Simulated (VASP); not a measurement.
Here is the system:

```
CoF2
1.0
    4.64527     0.00000     0.00000
    0.00000     4.64527     0.00000
    0.00000     0.00000     3.20329
Co F
2 4
Direct
  0.00000   0.00000   0.00000
  0.50000   0.50000   0.50000
  0.30396   0.30396   0.00000
  0.69604   0.69604   0.00000
  0.19604   0.80396   0.50000
  0.80396   0.19604   0.50000
```

Method: r2SCAN meta-GGA, VASP's PBE PAW potentials (set 64) (plane waves; VASP 6.6.1). Run with 520 eV cut-off, 6×6×8 Γ-centred mesh, tetrahedra with Blöchl corrections, potentials Co F.

The run has a spin-polarised start. The state is ferromagnetic (6 μB per cell). Other spin orders were not tried in this run, though CoF2 is an antiferromagnet at low temperature.

### Question
Give the spin-up energies of bands 14 and 16 to 28 at the high-symmetry points, in eV from the valence-band maximum.

### Answer

```csv
band,Γ,X,M,Z,R,A
14,-4.21,-5.36,-5.20,-5.35,-5.21,-4.79
16,-3.89,-4.33,-4.81,-4.84,-4.47,-4.36
17,-3.55,-2.94,-2.74,-3.06,-3.32,-3.15
18,-3.00,-2.94,-2.74,-3.06,-3.32,-3.15
19,-2.52,-2.04,-2.60,-2.31,-2.73,-2.17
20,-2.29,-2.04,-2.60,-2.31,-2.73,-2.17
21,-2.23,-1.84,-2.23,-2.04,-2.04,-2.05
22,-2.23,-1.84,-2.23,-2.04,-2.04,-2.05
23,-1.93,-1.47,-1.56,-1.52,-1.64,-1.68
24,-1.02,-1.47,-1.56,-1.52,-1.64,-1.68
25,-1.02,-1.33,-1.02,-1.49,-0.77,-1.33
26,-0.58,-1.33,-1.02,-1.49,-0.77,-1.33
27,2.98,5.54,7.05,7.83,8.99,8.78
28,8.63,5.54,7.05,7.83,8.99,8.78
```

### Question
Give the spin-down energies of bands 14 and 16 to 28 at the high-symmetry points, in eV from the valence-band maximum.

### Answer

| band | Γ | X | M | Z | R | A |
|---|---|---|---|---|---|---|
| 14 | -3.96 | -4.94 | -4.53 | -4.83 | -4.64 | -4.27 |
| 16 | -3.67 | -4.06 | -4.48 | -4.57 | -4.26 | -4.11 |
| 17 | -0.69 | -0.49 | -0.58 | -0.15 | -0.21 | -0.16 |
| 18 | -0.42 | -0.49 | -0.58 | -0.15 | -0.21 | -0.16 |
| 19 | -0.27 | -0.21 | -0.26 | 0.00 | -0.09 | -0.11 |
| 20 | -0.27 | -0.21 | -0.26 | 0.00 | -0.09 | -0.11 |
| 21 | 1.64 | 1.93 | 1.96 | 1.77 | 1.75 | 1.69 |
| 22 | 2.28 | 1.93 | 1.96 | 1.77 | 1.75 | 1.69 |
| 23 | 2.30 | 3.20 | 2.87 | 2.91 | 2.69 | 3.05 |
| 24 | 3.51 | 3.20 | 2.87 | 2.91 | 2.69 | 3.05 |
| 25 | 3.52 | 3.47 | 3.53 | 3.09 | 3.57 | 3.12 |
| 26 | 3.52 | 3.47 | 3.53 | 3.09 | 3.57 | 3.12 |
| 27 | 4.02 | 6.10 | 7.93 | 8.46 | 9.55 | 9.72 |
| 28 | 9.02 | 6.10 | 7.93 | 8.46 | 9.55 | 9.72 |

The gap is indirect, 1.62 eV, from the valence maximum at Z to the conduction minimum at (0.00, 0.00, 0.25).

The structure comes from a computed database's CoF2 entry (P4_2/mnm); how it stands against other phases isn't given here. It was relaxed first.
